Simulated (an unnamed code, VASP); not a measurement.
## WS2 (fluorite type (invented)) in two plane-wave programs

Aim: how closely do two programs agree when they are given the same cell, functional and k mesh? The cell is generated by rule, not measured, and may not be a known phase. The cell is taken from a series of runs on this material, whose earlier steps may have relaxed, scaled, displaced or heated it; both programs get it as it stands.

Method: plane waves, with VASP 6.6.1 beside it; PBEsol, in the unnamed code.

## Step 1: The starting structure

The structure is cubic, space group Fm-3m (No. 225). The conventional cell has a = 5.806 Å, b = 5.806 Å, c = 5.806 Å, α = 90.00°, β = 90.00°, γ = 90.00°. Nearest to W lie 8 S at 2.51 Å. S has 4 W at 2.51 Å nearest. Farther neighbours and most contacts between anions are not listed.

## Step 2: VASP: relaxation of cell and atoms, PBEsol

The relaxed volume is the usual yardstick between codes: in a stiff, nearly cubic crystal its relative difference is about their pressure difference at one cell divided by the bulk modulus.

Lines of VASP's logs that name or quote its potential files are left out.

File INCAR:

```
SYSTEM = WS2
PREC = Accurate
ENCUT = 600
EDIFF = 1E-07
NELM = 120
ISMEAR = 0
SIGMA = 0.1
LREAL = .FALSE.
ALGO = Normal
GGA = PS
NBANDS = 15
LASPH = .TRUE.
LORBIT = 11
LWAVE = .FALSE.
LCHARG = .FALSE.
ISIF = 3
IBRION = 2
NSW = 80
EDIFFG = -0.005
GGA_COMPAT = .FALSE.
NELMIN = 4
```

File POSCAR:

```
WS2
1.0
    0.0000000000      2.9028030000      2.9028030000
    2.9028030000      0.0000000000      2.9028030000
    2.9028030000      2.9028030000      0.0000000000
W S
1 2
Direct
    0.0000000000      0.0000000000      0.0000000000
    0.2500000861      0.2500000861      0.2500000861
    0.7500000861      0.7500000861      0.7500000861
```

File KPOINTS:

```
Automatic mesh
0
Gamma
12 12 12
0 0 0
```

The projector-augmented-wave data sets are W and S (PBE family, release 64).

Launch:

```bash
$ mpirun -np 1 vasp_std
```

Numbers of over 12 decimals in the logs are rounded to 6 here.

The program printed:

```text
[banner, memory and clock lines left out]
running    1 mpi-ranks, on    1 nodes
 distrk:  each k-point on    1 cores,    1 groups
 distr:  one band on    1 cores,    1 groups

 POSCAR found type information on POSCAR W S
 POSCAR found :  2 types and       3 ions
|                                                                             |
|               ----> ADVICE to this user running VASP <----                  |
|                                                                             |
|     You enforced a specific xc type in the INCAR file but a different       |
|     [... a line on the potential file left out ...]
|     I HOPE YOU KNOW WHAT YOU ARE DOING!                                     |
|                                                                             |

 LDA part: xc-table for (Slater+PW92), standard interpolation
 POSCAR, INCAR and KPOINTS ok, starting setup
 FFT: planning ... GRIDC
 FFT: planning ... GRID_SOFT
 FFT: planning ... GRID
 WAVECAR not read
 entering main loop
       N       E                     dE             d eps       ncg     rms          rms(c)
DAV:   1     0.867388070991E+02    0.86739E+02   -0.87803E+03  2160   0.119E+03
DAV:   2    -0.176564722545E+02   -0.10440E+03   -0.98359E+02  2716   0.248E+02
DAV:   3    -0.242156785809E+02   -0.65592E+01   -0.61716E+01  3009   0.566E+01
DAV:   4    -0.243174456085E+02   -0.10177E+00   -0.10160E+00  2644   0.806E+00
DAV:   5    -0.243193477816E+02   -0.19022E-02   -0.19020E-02  3068   0.106E+00    0.238E+01
DAV:   6    -0.231646859125E+02    0.11547E+01   -0.52750E+00  3219   0.141E+01    0.101E+01
DAV:   7    -0.229514396835E+02    0.21325E+00   -0.98335E-01  2959   0.774E+00    0.855E+00
DAV:   8    -0.228921575694E+02    0.59282E-01   -0.15380E-01  2711   0.286E+00    0.828E-01
DAV:   9    -0.228899088721E+02    0.22487E-02   -0.74510E-03  2545   0.741E-01    0.276E-01
DAV:  10    -0.228896175187E+02    0.29135E-03   -0.73342E-04  2882   0.170E-01    0.188E-01
DAV:  11    -0.228896060224E+02    0.11496E-04   -0.36438E-04  2583   0.117E-01    0.255E-02
DAV:  12    -0.228896150588E+02   -0.90365E-05   -0.17511E-05  2721   0.268E-02    0.236E-02
DAV:  13    -0.228896119497E+02    0.31091E-05   -0.53890E-06  2842   0.190E-02    0.759E-03
DAV:  14    -0.228896118534E+02    0.96294E-07   -0.63120E-07  2813   0.513E-03
   1 F= -.22889612E+02 E0= -.22882309E+02  d E =-.228896E+02
 curvature:   0.00 expect dE= 0.000E+00 dE for cont linesearch  0.000E+00
 trial: gam= 0.00000 g(F)=  0.247E-40 g(S)=  0.189E-02 ort = 0.000E+00 (trialstep = 0.100E+01)
 search vector abs. value=  0.189E-02
 bond charge predicted
       N       E                     dE             d eps       ncg     rms          rms(c)
DAV:   1    -0.228926135070E+02   -0.30016E-02   -0.10337E-01  2461   0.211E+00    0.660E-01
DAV:   2    -0.228899711088E+02    0.26424E-02   -0.44796E-03  2377   0.460E-01    0.460E-01
DAV:   3    -0.228891790625E+02    0.79205E-03   -0.15999E-03  2678   0.287E-01    0.871E-02
DAV:   4    -0.228890810936E+02    0.97969E-04   -0.30351E-04  2370   0.103E-01    0.533E-02
DAV:   5    -0.228890847078E+02   -0.36142E-05   -0.14074E-05  2713   0.319E-02    0.393E-02
DAV:   6    -0.228890878388E+02   -0.31310E-05   -0.14014E-06  2539   0.944E-03    0.109E-02
DAV:   7    -0.228890889684E+02   -0.11296E-05   -0.14764E-06  2573   0.678E-03    0.315E-03
DAV:   8    -0.228890889677E+02    0.64983E-09   -0.62798E-08  1370   0.207E-03
   2 F= -.22889089E+02 E0= -.22881906E+02  d E =0.522886E-03
 trial-energy change:    0.000523  1 .order    0.000548   -0.001889    0.002986
 step:   0.3950(harm=  0.3875)  dis= 0.00000  next Energy=   -22.889987 (dE=-0.375E-03)
 bond charge predicted
       N       E                     dE             d eps       ncg     rms          rms(c)
DAV:   1    -0.228912930412E+02   -0.22041E-02   -0.37658E-02  2461   0.127E+00    0.398E-01
DAV:   2    -0.228903277200E+02    0.96532E-03   -0.16510E-03  2356   0.280E-01    0.278E-01
DAV:   3    -0.228900330317E+02    0.29469E-03   -0.57922E-04  2678   0.174E-01    0.558E-02
DAV:   4    -0.228899919901E+02    0.41042E-04   -0.11738E-04  2370   0.636E-02    0.311E-02
DAV:   5    -0.228899912054E+02    0.78471E-06   -0.54670E-06  2664   0.197E-02    0.226E-02
DAV:   6    -0.228899901009E+02    0.11045E-05   -0.50245E-07  2552   0.569E-03    0.649E-03
DAV:   7    -0.228899890784E+02    0.10225E-05   -0.50092E-07  2489   0.395E-03    0.174E-03
DAV:   8    -0.228899890797E+02   -0.13169E-08   -0.22197E-08  1157   0.124E-03
   3 F= -.22889989E+02 E0= -.22882739E+02  d E =-.377226E-03
 curvature:  -0.19 expect dE=-0.241E-07 dE for cont linesearch -0.241E-07
 trial: gam= 0.00000 g(F)=  0.259E-41 g(S)=  0.124E-06 ort =-0.153E-04 (trialstep = 0.879E+00)
 search vector abs. value=  0.124E-06
 reached required accuracy - stopping structural energy minimisation
```

OUTCAR, selected parts (step 2):

```text
ion  position               nearest neighbor table
   1  0.000  0.000  0.000-   3 2.51   2 2.51   2 2.51   2 2.51   3 2.51   3 2.51   3 2.51   2 2.51

  LATTYP: Found a face centered cubic cell.
 ALAT       =     5.8056060000

 Subroutine GETGRP returns: Found 48 space group operations
 (whereof 48 operations were pure point group operations)

The static configuration has the point symmetry O_h .

 Found     72 irreducible k-points:

   k-points           NKPTS =     72   k-points in BZ     NKDIM =     72   number of bands    NBANDS=     15

   dimension x,y,z NGX =    36 NGY =   36 NGZ =   36
   dimension x,y,z NGXF=    72 NGYF=   72 NGZF=   72

   ENCUT  =  600.0 eV  44.10 Ry    6.64 a.u.   8.20  8.20  8.20*2*pi/ulx,y,z

   NELECT =      18.0000    total number of electrons

 k-points in reciprocal lattice and weights: Automatic mesh
   0.00000000  0.00000000  0.00000000       0.001
   0.08333333  0.00000000  0.00000000       0.005
   0.16666667  0.00000000  0.00000000       0.005
   0.25000000  0.00000000  0.00000000       0.005
   0.33333333  0.00000000  0.00000000       0.005
   0.41666667  0.00000000  0.00000000       0.005
   0.50000000  0.00000000  0.00000000       0.002
   0.08333333  0.08333333  0.00000000       0.003
   0.16666667  0.08333333  0.00000000       0.014
[...]
-0.33333333  0.50000000  0.16666667       0.007
  -0.25000000  0.50000000  0.25000000       0.003

 average (electrostatic) potential at core
       1 -38.1518       2 -84.8269       3 -84.8269

 E-fermi :   7.3892

 k-point     1 :       0.0000    0.0000    0.0000
  band No.  band energies     occupation
    ...
      6       6.2680      2.00000
      7       6.2680      2.00000
      8       6.6747      2.00000
      9       6.6747      2.00000
     10       6.6747      2.00000
     11      12.0113      0.00000
     12      12.0113      0.00000
     13      12.0113      0.00000
     14      12.5939      0.00000
     15      12.5939      0.00000

 k-point     2 :       0.0833    0.0000    0.0000
  band No.  band energies     occupation
    ...
      6       5.7262      2.00000
      7       5.7262      2.00000
      8       6.3740      2.00000
      9       7.1916      1.99480
     10       7.1916      1.99480
     11      10.9578      0.00000
     12      11.6907      0.00000
     13      11.6907      0.00000
     14      13.0161      0.00000
     15      13.0161      0.00000

 k-point     3 :       0.1667    0.0000    0.0000
  band No.  band energies     occupation
    ...
      4       0.9810      2.00000
      5       1.7567      2.00000
      6       5.1019      2.00000
      7       5.1019      2.00000
      8       5.6079      2.00000
      9       7.6531      0.00019
     10       7.6531      0.00019
     11       9.9019      0.00000
     12      11.4042      0.00000
     13      11.4042      0.00000
    ...

  Total        0.0016052      0.0016052      0.0016052      0.0000000     -0.0000000      0.0000000
  in kB        0.0527709      0.0527709      0.0527709      0.0000000     -0.0000000      0.0000000
  external PRESSURE =       0.0527709 kB  Pullay stress =       0.0000000 kB

  energy-cutoff  :      600.00
  volume of cell :       48.74
      direct lattice vectors                 reciprocal lattice vectors
     0.000000000  2.899154206  2.899154206    -0.172464093  0.172464093  0.172464093
     2.899154206 -0.000000000  2.899154206     0.172464093 -0.172464093  0.172464093
     2.899154206  2.899154206  0.000000000     0.172464093  0.172464093 -0.172464093

 POSITION                                       TOTAL-FORCE (eV/Angst)
 -----------------------------------------------------------------------------------
      0.00000      0.00000      0.00000         0.000000      0.000000     -0.000000
      1.44958      1.44958      1.44958        -0.000000     -0.000000     -0.000000
      4.34873      4.34873      4.34873         0.000000      0.000000      0.000000
 -----------------------------------------------------------------------------------
    total drift:                               -0.000508     -0.000508     -0.000508

  FREE ENERGIE OF THE ION-ELECTRON SYSTEM (eV)
  ---------------------------------------------------
  free  energy   TOTEN  =       -22.8899890797 eV

  energy  without entropy=      -22.8754881469  energy(sigma->0) =      -22.88273861

 reached required accuracy - stopping structural energy minimisation

 total charge
# of ion       s       p       d       tot
------------------------------------------
    1        0.562   0.575   4.164   5.300
    2        1.349   2.317   0.000   3.666
    3        1.349   2.317   0.000   3.666
--------------------------------------------------
tot          3.260   5.209   4.164  12.633

[... 3 further parts left out ...]
```

This run has no spin polarisation, so a moment on W, if there is one, isn't seen. The PAW data sets were made with PBE, which is usual practice but a small mismatch for other functionals. The data set W keeps the semicore shell frozen, which is cheaper and a little less accurate. The run keeps the 48 symmetry operations of its start, so it cannot find a distortion of lower symmetry.

## Step 3: unnamed code: relaxation of cell and atoms, PBEsol

The unnamed code runs on its default PAW (the set named soft_2) files.

The same cell, functional, mesh and smearing now go to the unnamed code, which takes its cutoff from its data sets.

File input.yaml:

```yaml
crystal:
  lattice:
    - [0.0, 2.9028032143, 2.9028032143]
    - [2.9028032143, 0.0, 2.9028032143]
    - [2.9028032143, 2.9028032143, 0.0]
  atoms:
    - { symbol: W, position: [0.0, 0.0, 0.0] }
    - { symbol: S, position: [0.25, 0.25, 0.25] }
    - { symbol: S, position: [0.75, 0.75, 0.75] }
kpoints:
  mp_grid: { grid: [12, 12, 12] }
hamiltonian:
  xc: pbesol
scf:
  occupations: { method: gaussian, width: 0.1 }
output:
  forces: true
  stress: true
  eigenvalues: true
  write_density: true
  write_potential: true
  elf: true
  volumetric_format: npy
relax:
  adjacent_minimum: "off"
  f_tol: 0.005
  max_steps: 80
  cell: { stress_tol: 0.05 }
```

Launch:

```bash
$ dft run input.yaml --threads 2 --pin off --max-ram 5120MiB --backend cpu --events-out ev --progress --plain --runs-dir out
```

The program printed:

```text
Engine: dft, aarch64-unknown-linux-gnu
Pseudopotentials: kind: paw
Pseudopotential: W, paw, valence charge 14, recommended cutoff 420 eV (normal), W.paw
Pseudopotential: S, paw, valence charge 6, recommended cutoff 420 eV (normal), S.paw
Functional definition: PBEsol
  exchange = pbesol_x
  correlation = pbesol_c
Crystal: 3 atoms, lattice volume = 48.920 Å³
Basis set: ecut = 420 eV, 941 PW (Γ), exchange–correlation on 60×60×60 points (8 copies of the dense FFT grid, shifted against one another)
Bands: 17, of which v1, the nominal top of the filled ones, is band 13 counted from 1 (12 counted from 0)
Symmetry: 48 space group operations
Space group: Fm-3m (ITA 225), of the structure as read, at distance tolerance 3.7e-5 Å
k-points: 72 of 1728
Non-local potential: W, projectors of the file, l = 0: 3, l = 1: 2, l = 2: 2, l = 3: 1
Non-local potential: S, projectors of the file, l = 0: 2, l = 1: 2, l = 2: 2
PAW form: soft (Blöchl's): semilocal exchange-correlation on the pseudo side does not see the compensation charge
PAW frozen core: W, regenerated for the run's functional, and the local potential with it (the file was generated under x = pbe(κ = 0.804, μ = 0.219515), c = pbe(β = 0.066725))
PAW frozen core: S, regenerated for the run's functional, and the local potential with it (the file was generated under x = pbe(κ = 0.804, μ = 0.219515), c = pbe(β = 0.066725))
PAW one-centre angular grid: W, 590 points (default); XC on 64 Gauss nodes
PAW one-centre angular grid: S, 110 points (default); XC on 64 Gauss nodes
Initial density: superposition of atomic densities (neutral atoms: chi_scale 0, normalization atom), corrected by the library's trained network
Initial wavefunctions: pseudopotential atomic-orbital guess
Functional: x = pbesol(κ = 0.804, μ = 0.123457), c = pbesol(β = 0.046)
SCF iter   1: F=—  HF=-12026.678860 eV  |F-HF|=—  |Δ(HF+E_count)|=         —  Δρ=1.26e-2  dr2=1.04e-1  ethr=1.77e-3  ⟨swp⟩=5.3  Hψ=6758  notcnv=0
preconditioner: auto → LDOS  [metal: Δε(μ)=0.002 eV  Ē_g=8.448 eV  σ=0.100 eV  W_gap=0.01  n_scr=14 (ndim 8)  ℏωp=22.5 eV  f_vac=0.022  D(μ)=2.95/eV (n_scr^D=26)  β→1.0]
SCF iter   2: F=—  HF=-12026.665147 eV  |F-HF|=—  |Δ(HF+E_count)|=   1.37e-2  Δρ=4.01e-3  dr2=3.91e-3  ethr=3.99e-4  ⟨swp⟩=2.9  Hψ=2529  notcnv=0  defer=1
SCF iter   3: F=—  HF=-12026.665308 eV  |F-HF|=—  |Δ(HF+E_count)|=   1.61e-4  Δρ=1.61e-3  dr2=2.34e-3  ethr=1.50e-5  ⟨swp⟩=2.0  Hψ=1830  notcnv=0  defer=1
SCF iter   4: F=—  HF=-12026.664892 eV  |F-HF|=—  |Δ(HF+E_count)|=   4.17e-4  Δρ=2.53e-4  dr2=4.75e-5  ethr=9.00e-6  ⟨swp⟩=2.3  Hψ=1894  notcnv=0  defer=1
SCF iter   5: F=—  HF=-12026.664879 eV  |F-HF|=—  |Δ(HF+E_count)|=   1.30e-5  Δρ=2.58e-5  dr2=2.38e-7  ethr=1.83e-7  ⟨swp⟩=2.7  Hψ=1694  notcnv=0  defer=1
SCF iter   6: F=-12026.664879 eV  HF=-12026.664879 eV  |F-HF|=3.68e-8  |Δ(HF+E_count)|=   1.09e-7  Δρ=7.63e-6  dr2=4.42e-8  ethr=3.85e-10  ⟨swp⟩=10.2  Hψ=9167  notcnv=0
SCF 1 converged in 6 iterations: F = -12026.664879 eV  dr2 = 4.42e-8
  greatest PAW one-centre occupation: 1.000 electrons in one spin orbital (limit 2), on the W atom at site 0 (counted from 0), in its partial waves of l = 0
relax step   1: F+E_penalty+E_count = -12026.66487868 eV  Δ(F+E_penalty+E_count) = +0.000e0 eV  max|allowed force component| = 9.252e-18 eV/Å  Δτ_max = 0.0000 Å  P = -0.383 GPa  Ω = 48.920 Å³  (6 SCF iters, dr2 threshold 1.00e-7 eV, accepted)
[...]
relax step   2: F+E_penalty+E_count = -12026.66502113 eV  Δ(F+E_penalty+E_count) = -1.425e-4 eV  max|allowed force component| = 1.234e-16 eV/Å  Δτ_max = 0.0000 Å  P = +0.119 GPa  Ω = 48.775 Å³  energy of the carried Pulay correction = +2.286e-5 eV  (6 SCF iters, dr2 threshold 3.00e-7 eV, accepted)
[...]
relax step   3: F+E_penalty+E_count = -12026.66502836 eV  Δ(F+E_penalty+E_count) = -7.229e-6 eV  max|allowed force component| = 2.498e-16 eV/Å  Δτ_max = 0.0000 Å  P = +0.000 GPa  Ω = 48.809 Å³  energy of the carried Pulay correction = +1.745e-5 eV  (4 SCF iters, dr2 threshold 3.53e-8 eV, accepted)
[...]
relax step   4: F+E_penalty+E_count = -12026.66501269 eV  Δ(F+E_penalty+E_count) = +1.567e-5 eV  max|allowed force component| = 2.837e-16 eV/Å  Δτ_max = 0.0000 Å  P = -0.000 GPa  Ω = 48.809 Å³  stress off target by 4.37e-4 GPa  SCF on the basis re-selected at this cell (its energy is not comparable with the rows above)  (5 SCF iters)
basis re-selected at this cell: Δ(F+E_penalty+E_count) = +1.567e-5 eV, ΔP = -0.000 GPa vs the last step (what re-selecting the basis moved, of the pressure what is left beyond the Pulay correction that the steps carried, after the strain that the cell walked since its last selection, with what the two solves' SCF thresholds leave and, on support functions, any second-order correction that the steps lacked; it is no m [...]
SCF converged after 5 iterations
Free energy (F): -12026.665013 eV
Harris-Foulkes:  -12026.665013 eV  (|F-HF|=3.64e-12)
Internal energy: -12026.650219 eV  (E = F + TS)
E sigma→0 (E₀):  -12026.657616 eV
Entropy (-TS):   -0.014793 eV (-4.931 meV/atom)
Fermi energy:    13.209632 eV
--- Per-component energies (eV) ---
  E_band       = -141.302744
  E_kinetic    = 667.674441
  E_local      = -1154.547059  (includes V_loc(G=0)·N_el)
  E_nonlocal   = 61.571651
  E_hartree    = 418.202868
  E_xc         = -458.425157
  E_vxc        = -414.797146  (∫ρ·V_xc dr)
  E_paw        = -9604.710133  (= ΣΔE_a)
  E_vpaw       = -137.610349  (= ΣTr[D̂ρ^β])
  E_aug_tail   = -0.000062  (compensation charges beyond the density's cutoff)
  E_ewald      = -1956.762459
  E_core_change = 0.345691  (= ΣΔE_core)
  E_smearing   = -0.014793  (= −TS)
  E_closure    = -0.000000  (closes the sum)
  Σ components = -12026.665013   (vs F -12026.665013, Δ=0.00e0)
--- Forces (eV/Å), atoms counted from 1 ---
  atom   1  W     -0.00000000     0.00000000    -0.00000000
  atom   2  S     -0.00000000    -0.00000000    -0.00000000
  atom   3  S      0.00000000     0.00000000     0.00000000
  max |Σ_I F_I| component: 3.70e-17 eV/Å
--- Stress (GPa, compression-positive) ---
       -0.000437       0.000000       0.000000
        0.000000      -0.000437      -0.000000
        0.000000      -0.000000      -0.000437
  P = ⅓ Tr σ = -0.0004 GPa (-0.004 kbar)
--- Band table (eV; the first three rows and the last of 72) ---
  k-point 0: bands = [... 9 lower, 12.0867, 12.0867, 12.4705, 12.4705, 12.4705, 17.7603, 17.7603, 17.7603]
  k-point 1: bands = [... 9 lower, 11.5372, 11.5372, 12.1720, 12.9970, 12.9970, 16.7402, 17.4655, 17.4655]
  k-point 2: bands = [... 9 lower, 10.9131, 10.9131, 11.4108, 13.4641, 13.4641, 15.6932, 17.1913, 17.1913]
  k-point 71: bands = [... 9 lower, 9.0384, 10.5103, 13.0218, 13.6574, 13.7260, 15.6922, 15.6922, 17.6571]
--- Relaxed structure (3 steps of the walk, 3 accepted, 1 SCFs on fresh bases) ---
  F+E_penalty+E_count = -12026.66501269 eV   max|allowed force component| = 2.837e-16 eV/Å   (the final SCF, on the basis selected at the relaxed cell)
  cell:  # Å, volume = 48.8091 Å³
    - [0, 2.900616, 2.900616]
    - [2.900616, 0, 2.900616]
    - [2.900616, 2.900616, 0]
  atoms:
    - { symbol: W, position: [0, 0, 0] }
    - { symbol: S, position: [0.250000, 0.250000, 0.250000] }
    - { symbol: S, position: [0.750000, 0.750000, 0.750000] }
```

The job ended after 8.2 s (2 threads of Arm Neoverse V1, shared host).

## Step 4: Differences

Known differences besides the potentials themselves: the data sets hold 26 valence electrons in the unnamed code (on its default PAW (the set named soft_2) files) and 18 in VASP; the cutoff is 420 eV in the unnamed code and 600 eV in VASP; the unnamed code makes its cores anew for this functional, VASP keeps those of its PBE data sets; the unnamed code adds a Pulay correction to the stress that steers its cell, VASP none. Total energies have different zeros and are not compared.

Compared:

```
                                         quantity  unnamed  VASP  difference
                                      volume (Å³)   48.81  48.74     +0.15 %
edge a after relaxation, in the typed setting (Å)   4.102  4.100     +0.05 %
```

## Step 5: Results

| Quantity | Value |
| --- | --- |
| difference in volume (relaxation of cell and atoms, PBEsol) | 0.15 % |

The difference in volume is 0.15 % (relaxation of cell and atoms, PBEsol), within the 1.2 % picked in this series as the mark of a large difference, as far as the stopping tolerances let one tell. The data sets hold unlike numbers of valence electrons (26 in the unnamed code and 18 in VASP), so part of the differences may come from the potentials. Such differences can come from data sets, numerical settings and the points named under the comparisons, not from the functional's error against experiment.

[Lines on the potential files, build, host, timing and source positions are cut from VASP's logs without a mark.]

[Logs are printed without paths, hosts, clocks, repeated set-up lines and the standing remarks that a program may print on its own settings, such as how far it seeks lower states.]

[Hosts, paths, dates, database ids (printed as entryN), source tags and the programs' standing remarks are cut or masked in the printed files.]

[VASP runs that did not converge can be left out without a line of their own.]
